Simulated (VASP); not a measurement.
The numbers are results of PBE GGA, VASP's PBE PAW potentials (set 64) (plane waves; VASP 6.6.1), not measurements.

VASP ran on this input.

### POSCAR
```
MnSi
1.0
  4.5591370000   0.0000000000   0.0000000000
  0.0000000000   4.5591370000   0.0000000000
  0.0000000000   0.0000000000   4.5591370000
Mn Si
4 4
Cartesian
  1.6574286650   0.6221398350   3.9369971650
  0.6221398350   3.9369971650   1.6574286650
  3.9369971650   1.6574286650   0.6221398350
  2.9017083350   2.9017083350   2.9017083350
  2.9826786081   3.8560268919   0.7031101081
  3.8560268919   0.7031101081   2.9826786081
  0.7031101081   2.9826786081   3.8560268919
  1.5764583919   1.5764583919   1.5764583919
```

INCAR:
```
SYSTEM = MnSi
PREC = Accurate
ENCUT = 300
EDIFF = 1E-6
NELM = 100
ALGO = Normal
LREAL = .FALSE.
LASPH = .TRUE.
ISMEAR = -1
SIGMA = 0.1
GGA = PE
LMAXMIX = 4
LWAVE = .FALSE.
LCHARG = .FALSE.
ISIF = 2
ISPIN = 2
LORBIT = 11
```

File KPOINTS:
```
kpoints
0
G
4 4 4
0.5 0.5 0.5
```

POTCAR, in this order: Mn_pv Si (PBE.64 set). Program: vasp_std. The INCAR's line for the spin-polarised start is left out here.

The run wrote:

### OUTCAR
```
 ion  position               nearest neighbor table
   1  0.364  0.136  0.864-   5 2.30   6 2.40   7 2.40   8 2.40   8 2.55   7 2.55   6 2.55   2 2.80
                             2 2.80   3 2.80   4 2.80   3 2.80   4 2.80
   2  0.136  0.864  0.364-   6 2.30   5 2.40   7 2.40   8 2.40   7 2.55   5 2.55   8 2.55   1 2.80
                             1 2.80   3 2.80   3 2.80   4 2.80   4 2.80
   3  0.864  0.364  0.136-   7 2.30   6 2.40   5 2.40   8 2.40   6 2.55   5 2.55   8 2.55   1 2.80
                             4 2.80   2 2.80   2 2.80   1 2.80   4 2.80
   4  0.636  0.636  0.636-   8 2.30   6 2.40   7 2.40   5 2.40   5 2.55   6 2.55   7 2.55   2 2.80
                             3 2.80   1 2.80   3 2.80   1 2.80   2 2.80
   5  0.654  0.846  0.154-   1 2.30   2 2.40   3 2.40   4 2.40   4 2.55   3 2.55   2 2.55   8 2.82
                             6 2.82   6 2.82   8 2.82   7 2.82   7 2.82
   6  0.846  0.154  0.654-   2 2.30   1 2.40   3 2.40   4 2.40   3 2.55   1 2.55   4 2.55   8 2.82
                             5 2.82   5 2.82   7 2.82   7 2.82   8 2.82
   7  0.154  0.654  0.846-   3 2.30   2 2.40   1 2.40   4 2.40   2 2.55   1 2.55   4 2.55   8 2.82
                             8 2.82   5 2.82   6 2.82   6 2.82   5 2.82
   8  0.346  0.346  0.346-   4 2.30   2 2.40   3 2.40   1 2.40   1 2.55   2 2.55   3 2.55   5 2.82
                             6 2.82   7 2.82   7 2.82   5 2.82   6 2.82
  LATTYP: Found a simple cubic cell.
 ALAT       =     4.5591370000
 Subroutine PRICEL returns:
 Original cell was already a primitive cell.
 Subroutine GETGRP returns: Found 12 space group operations
The static configuration has the point symmetry C_3 .
 The point group associated with its full space group is T   .
The dynamic configuration has the point symmetry C_3 .
...
```

OSZICAR:
```
       N       E                     dE             d eps       ncg     rms          rms(c)
DAV:   1     0.618773727928E+03    0.61877E+03   -0.26775E+04   840   0.117E+03
DAV:   2    -0.196720414573E+02   -0.63845E+03   -0.60498E+03   784   0.394E+02
DAV:   3    -0.647903568302E+02   -0.45118E+02   -0.43537E+02   896   0.117E+02
DAV:   4    -0.658606201086E+02   -0.10703E+01   -0.10670E+01   880   0.178E+01
DAV:   5    -0.658792912363E+02   -0.18671E-01   -0.18666E-01   880   0.251E+00    0.402E+01
DAV:   6    -0.675263853888E+02   -0.16471E+01   -0.99079E+01   880   0.734E+01    0.277E+01
DAV:   7    -0.616247709899E+02    0.59016E+01   -0.41048E+01   816   0.489E+01    0.979E+00
DAV:   8    -0.614654643622E+02    0.15931E+00   -0.22985E+00   872   0.829E+00    0.365E+00
DAV:   9    -0.614424573412E+02    0.23007E-01   -0.26073E-01   888   0.333E+00    0.163E+00
DAV:  10    -0.614443681924E+02   -0.19109E-02   -0.21570E-02   872   0.856E-01    0.872E-01
DAV:  11    -0.614454101753E+02   -0.10420E-02   -0.57500E-03   880   0.383E-01    0.214E-01
DAV:  12    -0.614454880295E+02   -0.77854E-04   -0.69029E-04   832   0.154E-01    0.843E-02
DAV:  13    -0.614455624546E+02   -0.74425E-04   -0.10344E-04   888   0.766E-02    0.388E-02
DAV:  14    -0.614455610440E+02    0.14106E-05   -0.76149E-06   768   0.191E-02    0.215E-02
DAV:  15    -0.614455601523E+02    0.89175E-06   -0.28761E-06   744   0.991E-03
   1 F= -.61445560E+02 E0= -.61349345E+02  d E =-.192430E+00  mag=     3.8493
```

### OUTCAR
```
------------------------ aborting loop because EDIFF is reached ----------------------------------------
  FORCE on cell =-STRESS in cart. coord.  units (eV):
  Direction    XX          YY          ZZ          XY          YZ          ZX
  --------------------------------------------------------------------------------------
  Total       -3.6068501     -3.6068501     -3.6068501     -0.0000000     -0.0000000      0.0000000
  in kB      -60.9804666    -60.9804666    -60.9804666     -0.0000000     -0.0000000      0.0000000
  external PRESSURE =     -60.9804666 kB  Pullay stress =       0.0000000 kB
  volume of cell :       94.76
      direct lattice vectors                 reciprocal lattice vectors
     4.559137000  0.000000000  0.000000000     0.219339757  0.000000000  0.000000000
     0.000000000  4.559137000  0.000000000     0.000000000  0.219339757  0.000000000
     0.000000000  0.000000000  4.559137000     0.000000000  0.000000000  0.219339757
 POSITION                                       TOTAL-FORCE (eV/Angst)
 -----------------------------------------------------------------------------------
      1.65743      0.62214      3.93700         0.035321     -0.035321      0.035321
      0.62214      3.93700      1.65743        -0.035321      0.035321      0.035321
      3.93700      1.65743      0.62214         0.035321      0.035321     -0.035321
      2.90171      2.90171      2.90171        -0.035321     -0.035321     -0.035321
      2.98268      3.85603      0.70311         0.065332     -0.065332      0.065332
      3.85603      0.70311      2.98268        -0.065332      0.065332      0.065332
      0.70311      2.98268      3.85603         0.065332      0.065332     -0.065332
      1.57646      1.57646      1.57646        -0.065332     -0.065332     -0.065332
 -----------------------------------------------------------------------------------
    total drift:                               -0.000001     -0.000004      0.000000
  FREE ENERGIE OF THE ION-ELECTRON SYSTEM (eV)
  ---------------------------------------------------
  free  energy   TOTEN  =       -61.4455601523 eV

  energy  without entropy=      -61.2531297770  energy(sigma->0) =      -61.34934496

 total charge

# of ion       s       p       d       tot
------------------------------------------
    1        0.325   6.370   5.259  11.954
    2        0.325   6.370   5.259  11.954
    3        0.325   6.370   5.259  11.954
    4        0.325   6.370   5.259  11.954
    5        0.744   0.892   0.000   1.636
    6        0.744   0.892   0.000   1.636
    7        0.744   0.892   0.000   1.636
    8        0.744   0.892   0.000   1.636
--------------------------------------------------
tot          4.274  29.050  21.035  54.360

 magnetization (x)

# of ion       s       p       d       tot
------------------------------------------
    1        0.001   0.006   1.022   1.029
    2        0.001   0.006   1.022   1.029
    3        0.001   0.006   1.022   1.029
    4        0.001   0.006   1.022   1.029
    5       -0.013  -0.037   0.000  -0.050
    6       -0.013  -0.037   0.000  -0.050
    7       -0.013  -0.037   0.000  -0.050
    8       -0.013  -0.037   0.000  -0.050
--------------------------------------------------
tot         -0.051  -0.124   4.089   3.914
```
(Selected blocks of OUTCAR.)

OUTCAR:
```
 val. band max:       10.7618431662   @ k =   0.3750   0.3750   0.3750

 cond. band min:      10.8496265784   @ k =   0.3750   0.3750   0.1250


 Fermi energy:        10.7790177583

 spin component 1

 k-point     1 :       0.1250    0.1250    0.1250
  band No.  band energies     occupation
      1     -37.6208      1.00000
      2     -37.6058      1.00000
      3     -37.5862      1.00000
      4     -37.5485      1.00000
      5     -37.5398      1.00000
      6     -37.5362      1.00000
      7     -37.5336      1.00000
      8     -37.5185      1.00000
      9     -37.4678      1.00000
     10     -37.4631      1.00000
     11     -37.4547      1.00000
     12     -37.4161      1.00000
     13      -1.5969      1.00000
     14       2.1214      1.00000
     15       2.7499      1.00000
     16       3.8753      1.00000
     17       5.3894      1.00000
     18       6.0503      1.00000
     19       6.1085      1.00000
     20       6.6981      1.00000
     21       7.3216      1.00000
     22       7.7572      1.00000
     23       8.0068      1.00000
     24       8.1437      1.00000
     25       8.3518      1.00000
     26       8.4402      1.00000
     27       8.4691      1.00000
     28       8.5121      1.00000
     29       8.7026      1.00000
     30       8.9100      1.00000
     31       9.2586      1.00000
     32      10.1326      0.99844
     33      10.2065      0.99675
     34      10.3718      0.98325
     35      10.3844      0.98103
     36      10.6840      0.72120
     37      11.1666      0.02031
     38      11.5178      0.00062
     39      11.8714      0.00002
     40      12.9136      0.00000
     41      13.1228      0.00000
     42      13.7454      0.00000
     43      14.0220      0.00000
     44      14.3937      0.00000
     45      14.7857      0.00000
     46      15.3232      0.00000
     47      15.9325      0.00000
     48      16.0651      0.00000

...
```

At this cut-off the stress carries a Pulay error, which pulls relaxed volumes low.  The run has a spin-polarised start. Other spin orders were not tried in this run.

The structure comes from a computed database's MnSi entry, with the cell scaled, so the pressure is that of a scaled cell and not only a Pulay error; how it stands against other phases isn't given here. The cell was not relaxed at this level. The k-mesh is coarse (spacing up to 0.34 per Å, 2π included), so the numbers may not be converged in it. The run is metallic, with partly filled bands at the Fermi level: the printed band maximum and minimum are only the nearest levels on this mesh, not the edges of a gap. The run is one of a series of settings (KPOINTS 4×4×4 Γ-centred mesh shifted by (0.5, 0.5, 0.5) against the base run), some of them coarse on purpose.
